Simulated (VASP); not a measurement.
# RbCd4P3 (P1) in VASP: single point with PBE

Aim: the single point of RbCd4P3 with PBE.

Program: VASP 6.6.1. These are calculated values, not measurements. Logs are shortened: lines on timing, memory, paths and dates and some standing lists are left out, and cuts for length are marked.

### 1 Starting point

The typed cell holds 8 atoms: a = 4.416 Å, b = 4.400 Å, c = 10.910 Å, α = 90.02°, β = 89.77°, γ = 90.06°.

The cell was built by a generator and needn't be a form met in nature.

### 2 Single point, PBE

INCAR reads:

```
SYSTEM = RbCd4P3
ALGO     = Fast           ! electronic algorithm
EDIFF    = 1E-6           ! SCF threshold, eV
ENCUT    = 520            ! plane-wave cutoff, eV
GGA      = PE             ! functional
ISIF     = 2              ! what is computed and relaxed
ISMEAR   = -1             ! smearing method
LASPH    = .True.         ! aspherical terms in the spheres
LCHARG   = .False.        ! write CHGCAR
LREAL    = .False.        ! projectors in reciprocal space
LWAVE    = .False.        ! write WAVECAR
NBANDS   = 46             ! bands
NELM     = 100            ! most SCF steps
PREC     = Accurate       ! precision mode
SIGMA    = 0.1            ! smearing width, eV
```

KPOINTS reads:

```
Automatic mesh
0
Gamma
  4 4 2
  0.5 0 0
```

POSCAR reads:

```
RbCd4P3
1.0
    4.4157040700     -0.0021177300      0.0086552300
   -0.0021177300      4.3999894100     -0.0008464900
    0.0214687800     -0.0021007000     10.9095754400
Rb Cd P
1 4 3
Direct
    0.9980760000      0.9480970000      0.5138870000
    0.0508460000      0.6030820000      0.1520270000
    0.5111470000      0.0019390000      0.1591860000
    0.9962000000      0.4560880000      0.8457940000
    0.5171950000      0.9669290000      0.8438330000
    0.4328040000      0.5065130000      0.3254860000
    0.5052260000      0.5406230000      0.7198700000
    0.0279720000      0.0374980000      0.0030700000
```

Potentials or basis: VASP PAW PBE potentials, release 64 (Rb_sv, Cd, P).

The run is started by

```
$ cat potpaw_PBE.64/Rb_sv/POTCAR potpaw_PBE.64/Cd/POTCAR potpaw_PBE.64/P/POTCAR > POTCAR
$ mpirun -np 1 vasp_std > vasp.out
```

OUTCAR:

```text
SYSTEM = RbCd4P3
   EDIFF = 1E-6
   ENCUT = 520
   GGA = PE
   ISIF = 2
   ISMEAR = -1
   LASPH = .True.
   LREAL = .False.
   NELM = 100
   PREC = Accurate

 ion  position               nearest neighbor table
   1  0.998  0.948  0.514-   6 3.41   7 3.60   7 3.65   6 3.73   6 3.78   6 4.07   7 4.07   7 4.11
                             5 4.17   4 4.22   2 4.23   4 4.25   5 4.28   3 4.44   3 4.48
   2  0.051  0.603  0.152-   8 2.51   6 2.58   3 2.69   3 2.96   8 2.97   3 3.34   6 3.34   4 3.41
                             3 3.56   1 4.23
   3  0.511  0.002  0.159-   2 2.69   8 2.74   8 2.85   6 2.86   6 2.89   2 2.96   2 3.34   5 3.44
                             2 3.56   1 4.44   1 4.48
   4  0.996  0.456  0.846-   8 2.52   7 2.60   7 2.66   5 3.02   8 3.08   5 3.09   5 3.15   5 3.21
                             2 3.41   1 4.22   1 4.25
   5  0.517  0.967  0.844-   7 2.31   8 2.78   7 2.86   8 2.87   4 3.02   4 3.09   4 3.15   4 3.21
                             3 3.44   1 4.17   1 4.28
   6  0.433  0.507  0.325-   2 2.58   3 2.86   3 2.89   2 3.34   1 3.41   1 3.73   1 3.78   1 4.07

   7  0.505  0.541  0.720-   5 2.31   4 2.60   4 2.66   5 2.86   1 3.60   1 3.65   1 4.07   1 4.11

   8  0.028  0.037  0.003-   2 2.51   4 2.52   3 2.74   5 2.78   3 2.85   5 2.87   2 2.97   4 3.08

  LATTYP: Found a triclinic cell.
 ALAT       =     4.4157130604
 B/A-ratio  =     2.4706308171
 C/A-ratio  =     0.9964392932
 COS(alpha) =     0.0003858865
 COS(beta)  =     0.0009612690
 COS(gamma) =     0.0039280627

  Lattice vectors:

 A1 = (   4.4157040700,  -0.0021177300,   0.0086552300)
 A2 = (   0.0214687800,  -0.0021007000,  10.9095754400)
 A3 = (   0.0021177300,  -4.3999894100,   0.0008464900)

Analysis of symmetry for initial positions (statically):
=====================================================================
 Subroutine PRICEL returns:
 Original cell was already a primitive cell.

 Routine SETGRP: Setting up the symmetry group for a
 triclinic supercell.

 Subroutine GETGRP returns: Found  1 space group operations
 (whereof  1 operations were pure point group operations)
 out of a pool of  2 trial point group operations.

The static configuration has the point symmetry C_1 .

Analysis of symmetry for dynamics (positions and initial velocities):
=====================================================================
 Subroutine PRICEL returns:
 Original cell was already a primitive cell.

 Routine SETGRP: Setting up the symmetry group for a
 triclinic supercell.

 Subroutine GETGRP returns: Found  1 space group operations
 (whereof  1 operations were pure point group operations)
 out of a pool of  2 trial point group operations.

The dynamic configuration has the point symmetry C_1 .

 Subroutine INISYM returns: Found  1 space group operations
 (whereof  1 operations are pure point group operations),
 and found     1 'primitive' translations

----------------------------------------------------------------------------------------

                                     Primitive cell

  volume of cell :     211.9618

  direct lattice vectors                    reciprocal lattice vectors
     4.415704070 -0.002117730  0.008655230     0.226465377  0.000108913 -0.000445637
    -0.002117730  4.399989410 -0.000846490     0.000108913  0.227273335  0.000043548
     0.021468780 -0.002100700 10.909575440    -0.000179660  0.000017548  0.091662952

  length of vectors
     4.415713060  4.399990001 10.909596766     0.226465842  0.227273365  0.091663130

  position of ions in fractional coordinates (direct lattice)
     0.998076000  0.948097000  0.513887000
     0.050846000  0.603082000  0.152027000
     0.511147000  0.001939000  0.159186000
     0.996200000  0.456088000  0.845794000
     0.517195000  0.966929000  0.843833000
     0.432804000  0.506513000  0.325486000
     0.505226000  0.540623000  0.719870000
     0.027972000  0.037498000  0.003070000

  ion indices of the primitive-cell ions
   primitive index   ion index
                 1           1
                 2           2
                 3           3
                 4           4
                 5           5
                 6           6
                 7           7
                 8           8

----------------------------------------------------------------------------------------

 KPOINTS: Automatic mesh

Automatic generation of k-mesh.
 Grid dimensions read from file:
 generate k-points for:    4    4    2

 Generating k-lattice:

  Cartesian coordinates                     Fractional coordinates (reciprocal lattice)
     0.056616344  0.000027228 -0.000111409     0.250000000  0.000000000  0.000000000
     0.000027228  0.056818334  0.000010887    -0.000000000  0.250000000 -0.000000000
    -0.000089830  0.000008774  0.045831476     0.000000000  0.000000000  0.500000000

  Length of vectors
     0.056616460  0.056818341  0.045831565

  Shift w.r.t. Gamma in fractional coordinates (k-lattice)
     0.500000000  0.000000000  0.000000000

 Subroutine IBZKPT returns following result:
 ===========================================

 Found     16 irreducible k-points:

 Following reciprocal coordinates:
            Coordinates               Weight
  0.125000 -0.000000  0.000000      2.000000
  0.375000 -0.000000  0.000000      2.000000
  0.125000  0.250000  0.000000      2.000000
  0.375000  0.250000  0.000000      2.000000
 -0.375000  0.250000  0.000000      2.000000
 -0.125000  0.250000  0.000000      2.000000
[... 8 lines left out ...]
  0.125000  0.500000  0.500000      2.000000
  0.375000  0.500000  0.500000      2.000000
   k-points           NKPTS =     16   k-points in BZ     NKDIM =     16   number of bands    NBANDS=     46
   number of dos      NEDOS =    301   number of ions     NIONS =      8
   total plane-waves  NPLWV = 108864
   dimension x,y,z NGX =    36 NGY =   36 NGZ =   84
   dimension x,y,z NGXF=    72 NGYF=   72 NGZF=  168
   ions per type =               1   4   3
   NGX,Y,Z   is equivalent  to a cutoff of  13.55, 13.60, 12.80 a.u.
   NGXF,Y,Z  is equivalent  to a cutoff of  27.11, 27.20, 25.60 a.u.
 SYSTEM =  RbCd4P3
   PREC   = accura    normal or accurate (medium, high low for compatibility)
   ISTART =      0    job   : 0-new  1-cont  2-samecut
   ICHARG =      2    charge: 1-file 2-atom 10-const
   ISPIN  =      1    spin polarized calculation?
   LNONCOLLINEAR =      F non collinear calculations
   LSORBIT =      F    spin-orbit coupling
   LASPH  =      T    aspherical Exc in radial PAW
   ENCUT  =  520.0 eV  38.22 Ry    6.18 a.u.   8.21  8.18 20.28*2*pi/ulx,y,z
   NELM   =    100;   NELMIN=  2; NELMDL= -5     # of ELM steps
   EDIFF  = 0.1E-05   stopping-criterion for ELM
   LREAL  =      F    real-space projection
   EDIFFG = 0.1E-04   stopping-criterion for IOM
   NSW    =      0    number of steps for IOM
   IBRION =     -1    ionic relax: 0-MD 1-quasi-New 2-CG
   NFREE  =      0    steps in history (QN), initial steepest desc. (CG)
   ISIF   =      2    stress and relaxation
   ISYM   =      2    0-nonsym 1-usesym 2-fastsym
   POTIM  = 0.5000    time-step for ionic-motion
   TEBEG  =    0.0;   TEEND  =   0.0 temperature during run
   PSTRESS=    0.0 pullay stress
   NELECT =      72.0000    total number of electrons
   NUPDOWN=      -1.0000    fix difference up-down
   EMIN   =  10.00;   EMAX   =-10.00  energy-range for DOS
   EFERMI =   0.00;   METHOD = LEGACY
   ISMEAR =    -1;   SIGMA  =   0.10  broadening in eV -4-tet -1-fermi 0-gaus
   EFERMI_NEDOS =   21; number of points for ismear=-14 and -15
   IALGO  =     68    algorithm
   IMIX   =      4    mixing-type and parameters
     AMIX     =   0.40;   BMIX     =  1.00
     AMIX_MAG =   1.60;   BMIX_MAG =  1.00
  volume/ion in A,a.u.               =      26.50       178.80
  Fermi-wavevector in a.u.,A,eV,Ry     =   1.142264  2.158566 17.752430  1.304767
  Thomas-Fermi vector in A             =   2.278962
   LORBIT       =      0    0 simple, 1 ext, 2 COOP (PROOUT), +10 PAW based schemes
   GGA     = PE    functional components
   LHFCALC =     F    Hartree Fock is set to
   AEXX    =    0.0000 exact exchange contribution
   IVDW    =     0    specifies the selected vdW correction
   LEPSILON=     F    determine dielectric tensor
   LRPA    =     F    only Hartree local field effects (RPA)
 non-spin polarized calculation
 RMM-DIIS sequential band-by-band and
  energy-cutoff  :      520.00
  volume of cell :      211.96
 maximum number of plane-waves:      5725
 NGX is ok and might be reduce to    36
   NGX = 17   NGY = 17   NGZ = 41

 number of electron      72.0000001 magnetization

 Free energy of the ion-electron system (eV)
  ---------------------------------------------------
  ext. energy  EPLUGINS =         0.00000000
  ---------------------------------------------------
  free energy    TOTEN  =       -20.04453623 eV

  energy without entropy =      -20.03292307  energy(sigma->0) =      -20.03872965

 E-fermi :   2.6765     XC(G=0):  -9.1167

 val. band max:        2.3186926854   @ k =   0.1250  -0.0000   0.5000
 cond. band min:       2.9717050204   @ k =   0.1250  -0.0000   0.0000
 fundamental gap:      0.6530123350
 Fermi energy:         2.6764802137

 k-point     1 :       0.1250   -0.0000    0.0000
  band No.  band energies     occupation
      1     -24.8519      2.00000
      2      -9.3028      2.00000
      3      -9.0879      2.00000
      4      -8.9345      2.00000
      5      -8.8857      2.00000
      6      -8.7042      2.00000
[... 38 lines left out ...]
     45       6.6622      0.00000
     46       7.4976      0.00000

 k-point     2 :       0.3750   -0.0000    0.0000
  band No.  band energies     occupation
      1     -24.8461      2.00000
      2      -9.1623      2.00000
      3      -9.0411      2.00000
      4      -8.9844      2.00000
      5      -8.8684      2.00000
      6      -8.6377      2.00000
[... 678 lines left out ...]
 k-point    16 :       0.3750    0.5000    0.5000
  band No.  band energies     occupation
      1     -24.8378      2.00000
      2      -9.0792      2.00000
      3      -9.0333      2.00000
      4      -8.9535      2.00000
      5      -8.9207      2.00000
      6      -8.5719      2.00000
[... 38 lines left out ...]
     45       7.8778      0.00000
     46       8.4082      0.00000

------------------------ aborting loop because EDIFF is reached ----------------------------------------

  FORCE on cell =-STRESS in cart. coord.  units (eV):
  Direction    XX          YY          ZZ          XY          YZ          ZX
  --------------------------------------------------------------------------------------
  -------------------------------------------------------------------------------------
  Total        2.5484923      5.8128531      0.7720194      0.7807493      1.1294529      1.5419880
  in kB       19.2635472     43.9382022      5.8355412      5.9015288      8.5373100     11.6555807
  external PRESSURE =      23.0124302 kB  Pullay stress =       0.0000000 kB

 VOLUME and BASIS-vectors are now :
 -----------------------------------------------------------------------------
  energy-cutoff  :      520.00
  volume of cell :      211.96
      direct lattice vectors                 reciprocal lattice vectors
     4.415704070 -0.002117730  0.008655230     0.226465377  0.000108913 -0.000445637
    -0.002117730  4.399989410 -0.000846490     0.000108913  0.227273335  0.000043548
     0.021468780 -0.002100700 10.909575440    -0.000179660  0.000017548  0.091662952

 POSITION                                       TOTAL-FORCE (eV/Angst)
 -----------------------------------------------------------------------------------
      4.41623      4.16842      5.61413        -0.079840      0.122570     -0.207966
      0.22651      2.65313      1.65848        -0.915829     -1.781541      1.122397
      2.26049      0.00711      1.74107         0.740713      1.132510      1.235763
      4.41612      2.00290      9.23549         0.226985      0.600095     -0.548641
      2.29985      4.25161      9.20952        -0.058579      1.813020      1.020401
      1.91705      2.22705      3.55423         0.576697     -0.050900     -1.525716
      2.24524      2.37615      7.85739        -0.168802     -2.021203     -1.165299
      0.12350      0.16493      0.03370        -0.321345      0.185450      0.069062
 -----------------------------------------------------------------------------------
    total drift:                                0.000324     -0.001027     -0.001421

  FREE ENERGIE OF THE ION-ELECTRON SYSTEM (eV)
  ---------------------------------------------------
  free  energy   TOTEN  =       -20.0445362285 eV

  energy  without entropy=      -20.0329230705  energy(sigma->0) =      -20.03872965
```

Wall time 2.4 min (1 thread of Intel Xeon Platinum 8488C (Sapphire Rapids), shared host); peak memory 0.39 GiB.

Results:

```
Free energy            : -20.0445 eV
Pressure               : 2.3 GPa
Largest force          : 2.339 eV/Å
Band gap on the k mesh : 0.65 eV, indirect (least direct gap 0.67 eV)
```

Forces on the atoms (eV/Å):
```
Rb  -0.080  0.123 -0.208
Cd  -0.916 -1.782  1.122
Cd   0.741  1.133  1.236
Cd   0.227  0.600 -0.549
Cd  -0.059  1.813  1.020
P    0.577 -0.051 -1.526
P   -0.169 -2.021 -1.165
P   -0.321  0.185  0.069
```

Caveat: forces of over 1 eV/Å show positions far from the minimum, so gaps and moduli don't describe the material at rest. A k mesh can miss the band edges.
